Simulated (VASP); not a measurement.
# TmAs (F-43m) in VASP: notebook

Runs on TmAs. Level: PBEsol. Tasks: single point.

All numbers are computed with VASP 6.6.1; they aren't measurements. Logs are shortened: lines on timing, memory, paths and dates and some standing lists are left out, and cuts for length are marked.

### 1 The cell of the first run

It takes space group F-43m (No. 216, cubic). Conventional cell: a = 6.317 Å, b = 6.317 Å, c = 6.317 Å, α = 90.00°, β = 90.00°, γ = 90.00°. Within 3.6 Å of Tm (site symmetry -43m) lie 4 As at 2.74 Å. Within 3.6 Å of As (site symmetry -43m) lie 4 Tm at 2.74 Å.

### 2 Single point, PBEsol, collinear spin, ferromagnetic start

INCAR

```
PREC     = Accurate       # precision mode
ENCUT    = 520            # plane-wave cutoff, eV
EDIFF    = 1E-7           # SCF threshold, eV
ISMEAR   = 0              # smearing method
SIGMA    = 0.05           # smearing width, eV
LREAL    = F              # projectors in reciprocal space
LASPH    = T              # aspherical terms in the spheres
NELM     = 150            # most SCF steps
ALGO     = Normal         # electronic algorithm
ISIF     = 2              # what is computed and relaxed
LWAVE    = F              # write WAVECAR
LCHARG   = T              # write CHGCAR
ISPIN    = 2              # spin polarisation
MAGMOM   = 2 0            # initial moments
LORBIT   = 11             # projections on sites
LMAXMIX  = 6              # l up to which the mixer works
GGA      = PS             # functional
LELF     = T              # ELF
LVHAR    = T            
NBANDS   = 25             # bands
```

KPOINTS

```
regular mesh
0
Gamma
  8 8 8
```

POSCAR

```
TmAs
1.0
    0.0000000000      3.1585678527      3.1585678527
    3.1585678527      0.0000000000      3.1585678527
    3.1585678527      3.1585678527      0.0000000000
Tm As
1 1
Direct
    0.0000000000      0.0000000000      0.0000000000
    0.2500000000      0.2500000000      0.2500000000
```

Potentials or basis: VASP PAW PBE potentials, release 64 (Tm, As).

The run is started by

```
cat potpaw_PBE.64/Tm/POTCAR potpaw_PBE.64/As/POTCAR > POTCAR
mpirun -np 1 vasp_std > vasp.out
```

OUTCAR:

```text
PREC = Accurate
   ENCUT = 520
   EDIFF = 1E-7
   ISMEAR = 0
   LREAL = F
   LASPH = T
   NELM = 150
   ISIF = 2
   ISPIN = 2
   LORBIT = 11
   GGA = PS

 ion  position               nearest neighbor table
   1  0.000  0.000  0.000-   2 2.74   2 2.74   2 2.74   2 2.74
   2  0.250  0.250  0.250-   1 2.74   1 2.74   1 2.74   1 2.74

  LATTYP: Found a face centered cubic cell.
 ALAT       =     6.3171357054

  Lattice vectors:

 A1 = (   0.0000000000,   3.1585678527,   3.1585678527)
 A2 = (   3.1585678527,   0.0000000000,   3.1585678527)
 A3 = (   3.1585678527,   3.1585678527,   0.0000000000)

Analysis of symmetry for initial positions (statically):
=====================================================================
 Subroutine PRICEL returns:
 Original cell was already a primitive cell.

 Routine SETGRP: Setting up the symmetry group for a
 face centered cubic supercell.

 Subroutine GETGRP returns: Found 24 space group operations
 (whereof 24 operations were pure point group operations)
 out of a pool of 48 trial point group operations.

The static configuration has the point symmetry T_d .

Analysis of symmetry for dynamics (positions and initial velocities):
=====================================================================
 Subroutine PRICEL returns:
 Original cell was already a primitive cell.

 Routine SETGRP: Setting up the symmetry group for a
 face centered cubic supercell.

 Subroutine GETGRP returns: Found 24 space group operations
 (whereof 24 operations were pure point group operations)
 out of a pool of 48 trial point group operations.

The dynamic configuration has the point symmetry T_d .

Analysis of structural, dynamic, and magnetic symmetry:
=====================================================================
 Subroutine PRICEL returns:
 Original cell was already a primitive cell.

 Routine SETGRP: Setting up the symmetry group for a
 face centered cubic supercell.

 Subroutine GETGRP returns: Found 24 space group operations
 (whereof 24 operations were pure point group operations)
 out of a pool of 48 trial point group operations.

The overall configuration has the point symmetry T_d .

 Subroutine INISYM returns: Found 24 space group operations
 (whereof 24 operations are pure point group operations),
 and found     1 'primitive' translations

----------------------------------------------------------------------------------------

                                     Primitive cell

  volume of cell :      63.0232

  direct lattice vectors                    reciprocal lattice vectors
     0.000000000  3.158567853  3.158567853    -0.158299591  0.158299591  0.158299591
     3.158567853  0.000000000  3.158567853     0.158299591 -0.158299591  0.158299591
     3.158567853  3.158567853  0.000000000     0.158299591  0.158299591 -0.158299591

  length of vectors
     4.466889495  4.466889495  4.466889495     0.274182935  0.274182935  0.274182935

  position of ions in fractional coordinates (direct lattice)
     0.000000000  0.000000000  0.000000000
     0.250000000  0.250000000  0.250000000

  ion indices of the primitive-cell ions
   primitive index   ion index
                 1           1
                 2           2

----------------------------------------------------------------------------------------

 KPOINTS: regular mesh

Automatic generation of k-mesh.
 Grid dimensions read from file:
 generate k-points for:    8    8    8

 Generating k-lattice:

  Cartesian coordinates                     Fractional coordinates (reciprocal lattice)
    -0.019787449  0.019787449  0.019787449     0.125000000  0.000000000  0.000000000
     0.019787449 -0.019787449  0.019787449     0.000000000  0.125000000  0.000000000
     0.019787449  0.019787449 -0.019787449     0.000000000  0.000000000  0.125000000

  Length of vectors
     0.034272867  0.034272867  0.034272867

  Shift w.r.t. Gamma in fractional coordinates (k-lattice)
     0.000000000  0.000000000  0.000000000

 Subroutine IBZKPT returns following result:
 ===========================================

 Found     29 irreducible k-points:

 Following reciprocal coordinates:
            Coordinates               Weight
  0.000000  0.000000  0.000000      1.000000
  0.125000  0.000000  0.000000      8.000000
  0.250000  0.000000  0.000000      8.000000
  0.375000  0.000000  0.000000      8.000000
  0.500000  0.000000  0.000000      4.000000
  0.125000  0.125000  0.000000      6.000000
[... 16 lines left out ...]
  0.500000  0.250000  0.125000     48.000000
 -0.375000  0.250000  0.125000     24.000000
 [... further k-points ...]
   k-points           NKPTS =     29   k-points in BZ     NKDIM =     29   number of bands    NBANDS=     25
   number of dos      NEDOS =    301   number of ions     NIONS =      2
   total plane-waves  NPLWV =  46656
   dimension x,y,z NGX =    36 NGY =   36 NGZ =   36
   dimension x,y,z NGXF=    72 NGYF=   72 NGZF=   72
   ions per type =               1   1
   NGX,Y,Z   is equivalent  to a cutoff of  13.40, 13.40, 13.40 a.u.
   NGXF,Y,Z  is equivalent  to a cutoff of  26.80, 26.80, 26.80 a.u.
 SYSTEM =  unknown system
   PREC   = accura    normal or accurate (medium, high low for compatibility)
   ISTART =      0    job   : 0-new  1-cont  2-samecut
   ICHARG =      2    charge: 1-file 2-atom 10-const
   ISPIN  =      2    spin polarized calculation?
   LNONCOLLINEAR =      F non collinear calculations
   LSORBIT =      F    spin-orbit coupling
   LASPH  =      T    aspherical Exc in radial PAW
   ENCUT  =  520.0 eV  38.22 Ry    6.18 a.u.   8.31  8.31  8.31*2*pi/ulx,y,z
   NELM   =    150;   NELMIN=  2; NELMDL= -5     # of ELM steps
   EDIFF  = 0.1E-06   stopping-criterion for ELM
   LREAL  =      F    real-space projection
   EDIFFG = 0.1E-05   stopping-criterion for IOM
   NSW    =      0    number of steps for IOM
   IBRION =     -1    ionic relax: 0-MD 1-quasi-New 2-CG
   NFREE  =      0    steps in history (QN), initial steepest desc. (CG)
   ISIF   =      2    stress and relaxation
   ISYM   =      2    0-nonsym 1-usesym 2-fastsym
   POTIM  = 0.5000    time-step for ionic-motion
   TEBEG  =    0.0;   TEEND  =   0.0 temperature during run
   PSTRESS=    0.0 pullay stress
   NELECT =      28.0000    total number of electrons
   NUPDOWN=      -1.0000    fix difference up-down
   EMIN   =  10.00;   EMAX   =-10.00  energy-range for DOS
   EFERMI =   0.00;   METHOD = LEGACY
   ISMEAR =     0;   SIGMA  =   0.05  broadening in eV -4-tet -1-fermi 0-gaus
   EFERMI_NEDOS =   21; number of points for ismear=-14 and -15
   IALGO  =     38    algorithm
   IMIX   =      4    mixing-type and parameters
     AMIX     =   0.40;   BMIX     =  1.00
     AMIX_MAG =   1.60;   BMIX_MAG =  1.00
  volume/ion in A,a.u.               =      31.51       212.65
  Fermi-wavevector in a.u.,A,eV,Ry     =   1.249187  2.360620 21.231443  1.560467
  Thomas-Fermi vector in A             =   2.383239
   LORBIT       =     11    0 simple, 1 ext, 2 COOP (PROOUT), +10 PAW based schemes
   GGA     = PS    functional components
   LHFCALC =     F    Hartree Fock is set to
   AEXX    =    0.0000 exact exchange contribution
   IVDW    =     0    specifies the selected vdW correction
   LEPSILON=     F    determine dielectric tensor
   LRPA    =     F    only Hartree local field effects (RPA)
 spin polarized calculation
 Gauss-broadening in eV      SIGMA  =   0.05
  energy-cutoff  :      520.00
  volume of cell :       63.02
 maximum number of plane-waves:      1719
 NGX is ok and might be reduce to    36
   NGX = 17   NGY = 17   NGZ = 17

 number of electron      28.0000005 magnetization       1.9999480

 Free energy of the ion-electron system (eV)
  ---------------------------------------------------
  ext. energy  EPLUGINS =         0.00000000
  ---------------------------------------------------
  free energy    TOTEN  =       -10.68553940 eV

  energy without entropy =      -10.67108062  energy(sigma->0) =      -10.67831001

 E-fermi :   0.8188     XC(G=0):  -9.0870

 val. band max:        0.8172286665   @ k =  -0.2500   0.2500   0.0000
 cond. band min:       0.8216768828   @ k =  -0.3750   0.2500   0.0000
 fundamental gap:      0.0044482162
 Fermi energy:         0.8187921068

 spin component 1

 k-point     1 :       0.0000    0.0000    0.0000
  band No.  band energies     occupation
      1     -49.3606      1.00000
      2     -22.4486      1.00000
      3     -22.4486      1.00000
      4     -22.4486      1.00000
      5      -9.0197      1.00000
      6      -0.9055      1.00000
[... 17 lines left out ...]
     24      10.0001      0.00000
     25      11.9674      0.00000

 k-point     2 :       0.1250    0.0000    0.0000
  band No.  band energies     occupation
      1     -49.3604      1.00000
      2     -22.4606      1.00000
      3     -22.4503      1.00000
      4     -22.4503      1.00000
      5      -8.9248      1.00000
      6      -0.9225      1.00000
[... 17 lines left out ...]
     24       9.8226      0.00000
     25      12.6247      0.00000

 k-point     3 :       0.2500    0.0000    0.0000
  band No.  band energies     occupation
      1     -49.3599      1.00000
      2     -22.4892      1.00000
      3     -22.4543      1.00000
      4     -22.4543      1.00000
      5      -8.6889      1.00000
      6      -1.1188      1.00000
[... 552 lines left out ...]
 k-point    23 :       0.5000    0.2500    0.1250
  band No.  band energies     occupation
      1     -49.3590      1.00000
      2     -22.5150      1.00000
      3     -22.4755      1.00000
      4     -22.4635      1.00000
      5      -8.3072      1.00000
      6      -1.3801      1.00000
[... 17 lines left out ...]
     24      11.6928      0.00000
     25      13.3957      0.00000

 k-point    24 :      -0.3750    0.2500    0.1250
  band No.  band energies     occupation
      1     -49.3589      1.00000
      2     -22.5219      1.00000
      3     -22.4783      1.00000
      4     -22.4657      1.00000
      5      -8.2223      1.00000
      6      -1.3533      1.00000
[... 17 lines left out ...]
     24      11.8069      0.00000
     25      12.9036      0.00000

 [... further k-points ...]

 spin component 2

 k-point     1 :       0.0000    0.0000    0.0000
  band No.  band energies     occupation
      1     -48.6680      1.00000
      2     -21.9506      1.00000
      3     -21.9506      1.00000
      4     -21.9506      1.00000
      5      -8.7680      1.00000
      6      -0.0615      1.00000
[... 17 lines left out ...]
     24      10.2328      0.00000
     25      12.0186      0.00000

 k-point     2 :       0.1250    0.0000    0.0000
  band No.  band energies     occupation
      1     -48.6678      1.00000
      2     -21.9632      1.00000
      3     -21.9523      1.00000
      4     -21.9523      1.00000
      5      -8.6710      1.00000
      6      -0.3470      1.00000
[... 17 lines left out ...]
     24      10.0376      0.00000
     25      12.7116      0.00000

 k-point     3 :       0.2500    0.0000    0.0000
  band No.  band energies     occupation
      1     -48.6672      1.00000
      2     -21.9935      1.00000
      3     -21.9565      1.00000
      4     -21.9565      1.00000
      5      -8.4299      1.00000
      6      -0.8579      1.00000
[... 552 lines left out ...]
 k-point    23 :       0.5000    0.2500    0.1250
  band No.  band energies     occupation
      1     -48.6663      1.00000
      2     -22.0207      1.00000
      3     -21.9789      1.00000
      4     -21.9662      1.00000
      5      -8.0400      1.00000
      6      -1.1026      1.00000
[... 17 lines left out ...]
     24      11.9092      0.00000
     25      13.5975      0.00000

 k-point    24 :      -0.3750    0.2500    0.1250
  band No.  band energies     occupation
      1     -48.6661      1.00000
      2     -22.0280      1.00000
      3     -21.9819      1.00000
      4     -21.9685      1.00000
      5      -7.9533      1.00000
      6      -1.0484      1.00000
[... 17 lines left out ...]
     24      12.0147      0.00000
     25      13.0968      0.00000

 [... further k-points ...]
[... 5 lines left out ...]
  --------------------------------------------------------------------------------------
  -------------------------------------------------------------------------------------
  Total        0.5988498      0.5988498      0.5988498     -0.0000000      0.0000000      0.0000000
  in kB       15.2239691     15.2239691     15.2239691     -0.0000000      0.0000000      0.0000000
  external PRESSURE =      15.2239691 kB  Pullay stress =       0.0000000 kB

 VOLUME and BASIS-vectors are now :
 -----------------------------------------------------------------------------
  energy-cutoff  :      520.00
  volume of cell :       63.02
      direct lattice vectors                 reciprocal lattice vectors
     0.000000000  3.158567853  3.158567853    -0.158299591  0.158299591  0.158299591
     3.158567853  0.000000000  3.158567853     0.158299591 -0.158299591  0.158299591
     3.158567853  3.158567853  0.000000000     0.158299591  0.158299591 -0.158299591

 POSITION                                       TOTAL-FORCE (eV/Angst)
 -----------------------------------------------------------------------------------
      0.00000      0.00000      0.00000         0.000000     -0.000000     -0.000000
      1.57928      1.57928      1.57928        -0.000000      0.000000      0.000000
 -----------------------------------------------------------------------------------
    total drift:                               -0.000000     -0.000000     -0.000000

  FREE ENERGIE OF THE ION-ELECTRON SYSTEM (eV)
  ---------------------------------------------------
  free  energy   TOTEN  =       -10.6855394010 eV

  energy  without entropy=      -10.6710806220  energy(sigma->0) =      -10.67831001

 total charge

# of ion       s       p       d       f       tot
--------------------------------------------------
    1        2.159   5.975   0.492  12.361  20.988
    2        1.226   1.654   0.008   0.000   2.888
--------------------------------------------------
tot          3.386   7.629   0.500  12.361  23.876

 magnetization (x)

# of ion       s       p       d       f       tot
--------------------------------------------------
    1        0.005   0.007   0.056   1.541   1.609
    2        0.002   0.166   0.001   0.000   0.168
--------------------------------------------------
tot          0.007   0.173   0.057   1.541   1.777
```

It took 5.6 min on 1 thread of Oxide Virtual Turin-like, shared host; peak memory 0.26 GiB.

Results:

```
Free energy                                           : -10.6855 eV
Pressure                                              : 1.5 GPa
Band gap on the k mesh                                : zero (filled and empty bands touch)
Net moment                                            : 2.00 μB per cell
Site moments                                          : Tm +1.61; As +0.17 μB
Valence electrons inside the program's atomic spheres : Tm 20.99; As 2.89
```

Levels at points of the mesh, in eV from the Fermi level:
Spin up:
| k point | band 11 | band 12 | band 13 | band 14 | band 15 | band 16 | band 17 | band 18 | band 19 | band 20 |
| --- | --- | --- | --- | --- | --- | --- | --- | --- | --- | --- |
| (0.00, 0.00, 0.00) | -1.46 | -1.35 | -0.75 | -0.75 | -0.75 | 2.42 | 3.93 | 3.93 | 7.45 | 7.45 |
| (0.50, 0.00, 0.00) | -1.33 | -1.30 | -1.28 | -0.54 | -0.54 | 3.63 | 4.28 | 4.28 | 5.03 | 5.69 |
| (0.50, 0.50, 0.00) | -1.28 | -1.27 | -1.25 | -0.19 | -0.19 | 1.60 | 3.36 | 5.13 | 5.13 | 5.17 |
Spin down:
| k point | band 9 | band 10 | band 11 | band 12 | band 13 | band 14 | band 15 | band 16 | band 17 | band 18 |
| --- | --- | --- | --- | --- | --- | --- | --- | --- | --- | --- |
| (0.00, 0.00, 0.00) | -0.59 | -0.15 | -0.15 | -0.15 | -0.02 | -0.02 | -0.02 | 2.56 | 4.12 | 4.12 |
| (0.50, 0.00, 0.00) | -0.53 | -0.37 | -0.22 | -0.22 | -0.01 | 0.09 | 0.09 | 3.83 | 4.48 | 4.48 |
| (0.50, 0.50, 0.00) | -0.45 | -0.33 | -0.29 | -0.29 | -0.06 | 0.37 | 0.37 | 1.73 | 3.56 | 5.36 |

Caveat: the magnetic or orbital state may not be the lowest; the PAW data sets were made with another functional, which shifts forces and pressure a little; spin-orbit coupling is left out, which moves the levels of the heavy elements; without U or exact exchange the f levels are misplaced, which can shift volumes.

### 3 Single point, PBEsol, collinear spin, ferromagnetic start

This run uses another cell than the first one, of 32.51 Å³/atom, 1.032 times its volume.

INCAR

```
ALGO = Normal ; EDIFF = 1E-7
ENCUT = 520 ; GGA = PS
ISIF = 2 ; ISMEAR = 0
ISPIN = 2 ; LASPH = T
LCHARG = F ; LMAXMIX = 6
LORBIT = 11 ; LREAL = F
LWAVE = F ; MAGMOM = 1.75 0
NBANDS = 25 ; NELM = 150
PREC = Accurate ; SIGMA = 0.05
```

KPOINTS

```
k-points
0
Gamma
  8 8 8
```

POSCAR

```
TmAs
1.0
    0.0000000000      3.1916994602      3.1916994602
    3.1916994602      0.0000000000      3.1916994602
    3.1916994602      3.1916994602      0.0000000000
Tm As
1 1
Direct
    0.0000000000      0.0000000000      0.0000000000
    0.2500000000      0.2500000000      0.2500000000
```

Potentials or basis: VASP PAW PBE potentials, release 64 (Tm, As).

The run is started by

```
cat potpaw_PBE.64/Tm/POTCAR potpaw_PBE.64/As/POTCAR > POTCAR
mpirun -np 1 vasp_std > vasp.out
```

It took 7.3 min on 1 thread of Oxide Virtual Turin-like, shared host; peak memory 0.26 GiB.

It converged, with:

| Property | Result |
| --- | --- |
| Free energy | -10.6957 eV |
| Pressure | 0.1 GPa |
| Band gap on the k mesh | zero (filled and empty bands touch) |
| Net moment | 2.00 μB per cell |
| Site moments | Tm +1.60; As +0.17 μB |
| Valence electrons inside the program's atomic spheres | Tm 20.96; As 2.87 |

Levels at points of the mesh, in eV from the Fermi level:
Spin up:
| k point | band 11 | band 12 | band 13 | band 14 | band 15 | band 16 | band 17 | band 18 | band 19 | band 20 |
| --- | --- | --- | --- | --- | --- | --- | --- | --- | --- | --- |
| (0.00, 0.00, 0.00) | -1.43 | -1.34 | -0.72 | -0.72 | -0.72 | 2.32 | 3.91 | 3.91 | 7.34 | 7.34 |
| (0.50, 0.00, 0.00) | -1.32 | -1.29 | -1.27 | -0.52 | -0.52 | 3.58 | 4.24 | 4.24 | 4.94 | 5.61 |
| (0.50, 0.50, 0.00) | -1.27 | -1.26 | -1.25 | -0.20 | -0.20 | 1.64 | 3.32 | 5.07 | 5.07 | 5.11 |
Spin down:
```csv
k point,band 10,band 11,band 12,band 13,band 14,band 15,band 16,band 17
"(0.00, 0.00, 0.00)",-0.15,-0.15,-0.15,-0.02,-0.02,-0.02,2.45,4.10
"(0.50, 0.00, 0.00)",-0.37,-0.21,-0.21,-0.02,0.10,0.10,3.78,4.44
"(0.50, 0.50, 0.00)",-0.33,-0.28,-0.28,-0.05,0.35,0.35,1.77,3.51
```

Caveat: the magnetic or orbital state may not be the lowest; the PAW data sets were made with another functional, which shifts forces and pressure a little; spin-orbit coupling is left out, which moves the levels of the heavy elements; without U or exact exchange the f levels are misplaced, which can shift volumes. The state reached can hang on the start; a lower one may exist.
